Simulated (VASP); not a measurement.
# C: binding between layers

C, P6_3/mmc (no. 194), 4 atoms in the cell. RPBE with D3; PAW potentials C (PBE set).

## Input

INCAR:
```
SYSTEM = C
PREC     = Accurate       ! precision mode
ENCUT    = 520            ! plane-wave cutoff, eV
EDIFF    = 1E-6           ! SCF threshold, eV
ISMEAR   = 0              ! smearing method
SIGMA    = 0.02           ! smearing width, eV
LREAL    = .False.        ! projectors in reciprocal space
LASPH    = .True.         ! aspherical terms in the spheres
GGA_COMPAT= .False.      
ALGO     = Normal         ! electronic algorithm
NELM     = 150            ! most SCF steps
ISIF     = 2              ! what is computed and relaxed
LWAVE    = .False.        ! write WAVECAR
LCHARG   = .False.        ! write CHGCAR
GGA      = RP             ! functional
IVDW     = 11             ! dispersion correction
KPAR     = 4             
```

KPOINTS.step1:
```
k-points
0
Gamma
  8 8 4
```

KPOINTS.step4:
```
k-points
0
Gamma
  8 8 3
```

KPOINTS.step10:
```
k-points
0
Gamma
  8 8 2
```

KPOINTS.step11:
```
k-points
0
Gamma
  8 8 1
```

POSCAR.step1:
```
C
1.0
    2.4610000000      0.0000000000      0.0000000000
   -1.2305000000      2.1312885187      0.0000000000
    0.0000000000      0.0000000000      5.8080000000
C
4
Direct
    0.0000000000      0.0000000000      0.2887396690
    0.0000000000      0.0000000000      0.7887396690
    0.3333333330      0.6666666670      0.2887396690
    0.6666666670      0.3333333330      0.7887396690
```

POSCAR.step2:
```
C
1.0
    2.4610000000      0.0000000000      0.0000000000
   -1.2305000000      2.1312885187      0.0000000000
    0.0000000000      0.0000000000      6.1080000000
C
4
Direct
    0.0000000000      0.0000000000      0.2745579570
    0.0000000000      0.0000000000      0.7745579570
    0.3333333330      0.6666666670      0.2745579570
    0.6666666670      0.3333333330      0.7745579570
```

POSCAR.step3:
```
C
1.0
    2.4610000000      0.0000000000      0.0000000000
   -1.2305000000      2.1312885187      0.0000000000
    0.0000000000      0.0000000000      6.4080000000
C
4
Direct
    0.0000000000      0.0000000000      0.2617041200
    0.0000000000      0.0000000000      0.7617041200
    0.3333333330      0.6666666670      0.2617041200
    0.6666666670      0.3333333330      0.7617041200
```

POSCAR.step4:
```
C
1.0
    2.4610000000      0.0000000000      0.0000000000
   -1.2305000000      2.1312885187      0.0000000000
    0.0000000000      0.0000000000      6.7080000000
C
4
Direct
    0.0000000000      0.0000000000      0.2500000000
    0.0000000000      0.0000000000      0.7500000000
    0.3333333330      0.6666666670      0.2500000000
    0.6666666670      0.3333333330      0.7500000000
```

POSCAR.step5:
```
C
1.0
    2.4610000000      0.0000000000      0.0000000000
   -1.2305000000      2.1312885187      0.0000000000
    0.0000000000      0.0000000000      7.0080000000
C
4
Direct
    0.0000000000      0.0000000000      0.2392979450
    0.0000000000      0.0000000000      0.7392979450
    0.3333333330      0.6666666670      0.2392979450
    0.6666666670      0.3333333330      0.7392979450
```

POSCAR.step6:
```
C
1.0
    2.4610000000      0.0000000000      0.0000000000
   -1.2305000000      2.1312885187      0.0000000000
    0.0000000000      0.0000000000      7.3080000000
C
4
Direct
    0.0000000000      0.0000000000      0.2294745480
    0.0000000000      0.0000000000      0.7294745480
    0.3333333330      0.6666666670      0.2294745480
    0.6666666670      0.3333333330      0.7294745480
```

POSCAR.step7:
```
C
1.0
    2.4610000000      0.0000000000      0.0000000000
   -1.2305000000      2.1312885187      0.0000000000
    0.0000000000      0.0000000000      7.7080000000
C
4
Direct
    0.0000000000      0.0000000000      0.2175661650
    0.0000000000      0.0000000000      0.7175661650
    0.3333333330      0.6666666670      0.2175661650
    0.6666666670      0.3333333330      0.7175661650
```

POSCAR.step8:
```
C
1.0
    2.4610000000      0.0000000000      0.0000000000
   -1.2305000000      2.1312885187      0.0000000000
    0.0000000000      0.0000000000      8.3080000000
C
4
Direct
    0.0000000000      0.0000000000      0.2018536350
    0.0000000000      0.0000000000      0.7018536350
    0.3333333330      0.6666666670      0.2018536350
    0.6666666670      0.3333333330      0.7018536350
```

POSCAR.step9:
```
C
1.0
    2.4610000000      0.0000000000      0.0000000000
   -1.2305000000      2.1312885187      0.0000000000
    0.0000000000      0.0000000000      9.1080000000
C
4
Direct
    0.0000000000      0.0000000000      0.1841238470
    0.0000000000      0.0000000000      0.6841238470
    0.3333333330      0.6666666670      0.1841238470
    0.6666666670      0.3333333330      0.6841238470
```

POSCAR.step10:
```
C
1.0
    2.4610000000      0.0000000000      0.0000000000
   -1.2305000000      2.1312885187      0.0000000000
    0.0000000000      0.0000000000     12.7080000000
C
4
Direct
    0.0000000000      0.0000000000      0.1319641170
    0.0000000000      0.0000000000      0.6319641170
    0.3333333330      0.6666666670      0.1319641170
    0.6666666670      0.3333333330      0.6319641170
```

POSCAR.step11:
```
C
1.0
    2.4610000000      0.0000000000      0.0000000000
   -1.2305000000      2.1312885187      0.0000000000
    0.0000000000      0.0000000000     22.7080000000
C
4
Direct
    0.0000000000      0.0000000000      0.0738506250
    0.0000000000      0.0000000000      0.5738506250
    0.3333333330      0.6666666670      0.0738506250
    0.6666666670      0.3333333330      0.5738506250
```

Commands (each step's output is kept before the next begins):
```
cat potpaw_PBE.64/C/POTCAR > POTCAR
cp KPOINTS.step1 KPOINTS
cp POSCAR.step1 POSCAR
mpirun -np 4 vasp_std > vasp.out
rm WAVECAR CHG
cp POSCAR.step2 POSCAR
mpirun -np 4 vasp_std > vasp.out
rm WAVECAR CHG
cp POSCAR.step3 POSCAR
mpirun -np 4 vasp_std > vasp.out
rm WAVECAR CHG
cp KPOINTS.step4 KPOINTS
cp POSCAR.step4 POSCAR
mpirun -np 4 vasp_std > vasp.out
rm WAVECAR CHG
cp POSCAR.step5 POSCAR
mpirun -np 4 vasp_std > vasp.out
rm WAVECAR CHG
cp POSCAR.step6 POSCAR
mpirun -np 4 vasp_std > vasp.out
rm WAVECAR CHG
cp POSCAR.step7 POSCAR
mpirun -np 4 vasp_std > vasp.out
rm WAVECAR CHG
cp POSCAR.step8 POSCAR
mpirun -np 4 vasp_std > vasp.out
rm WAVECAR CHG
cp POSCAR.step9 POSCAR
mpirun -np 4 vasp_std > vasp.out
rm WAVECAR CHG
cp KPOINTS.step10 KPOINTS
cp POSCAR.step10 POSCAR
mpirun -np 4 vasp_std > vasp.out
rm WAVECAR CHG
cp KPOINTS.step11 KPOINTS
cp POSCAR.step11 POSCAR
mpirun -np 4 vasp_std > vasp.out
```

## Result

- Binding energy, rigid layers (meV/Å²): 19
- Best gap between layers (Å): 3.3

Rigid layers pulled apart:

| Gap (Å) | Energy (meV/Å² a gap) | Dispersion term (eV/cell) |
|---|---|---|
| 2.90 | -7.04 | -0.8579 |
| 3.05 | -14.99 | -0.7926 |
| 3.20 | -18.15 | -0.7264 |
| 3.35 | -18.74 | -0.6650 |
| 3.50 | -18.09 | -0.6113 |
| 3.65 | -16.90 | -0.5659 |
| 3.85 | -15.06 | -0.5171 |
| 4.15 | -12.32 | -0.4640 |
| 4.55 | -9.13 | -0.4180 |
| 6.35 | -2.07 | -0.3452 |
| 11.35 | 0.00 | -0.3233 |

VASP 6.6.1 took 31 s on 4 cores (Intel Xeon 6975P-C (Granite Rapids)), a shared host.
